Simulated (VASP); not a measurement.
CdSe (zinc blende) is relaxed at rising pressure, each step from the one before. Symmetry mostly holds the structure type, and other phases were not tried. The k-mesh is the same at every pressure.

Input:

```yaml
crystal:
  lattice:
    - [0.00000, 3.04721, 3.04721]
    - [3.04721, 0.00000, 3.04721]
    - [3.04721, 3.04721, 0.00000]
  atoms:
    - { symbol: Cd, position: [0.00000, 0.00000, 0.00000] }
    - { symbol: Se, position: [0.25000, 0.25000, 0.25000] }
```

Level of theory: PBEsol GGA, VASP's PBE PAW potentials (set 64) (plane waves; VASP 6.6.1). Settings: 500 eV cut-off, 8×8×8 Γ-centred mesh, Gaussian smearing of 0.050 eV, potentials Cd Se.

| P (GPa) | V (Å³/atom) | H − H(0) (eV/atom) | space group | gap on the mesh (eV) | k-mesh |
|---|---|---|---|---|---|
| 0 | 28.29 | 0.000 | F-43m | 0.47 | 8×8×8 |
| 5 | 26.14 | 0.847 | F-43m | 0.63 | 8×8×8 |
| 10 | [?] | [?] | F-43m | 0.74 | 8×8×8 |
| 20 | [?] | [?] | F-43m | 0.90 | 8×8×8 |

### Question
What belongs in the gaps?

### Answer

- 10, V (Å³/atom): 24.65
- 10, H − H(0) (eV/atom): 1.638
- 20, V (Å³/atom): 22.59
- 20, H − H(0) (eV/atom): 3.107

Pressures at which the relaxation failed are left out.

The compound is CdSe in the zinc blende structure, whereas wurtzite is the usual form.
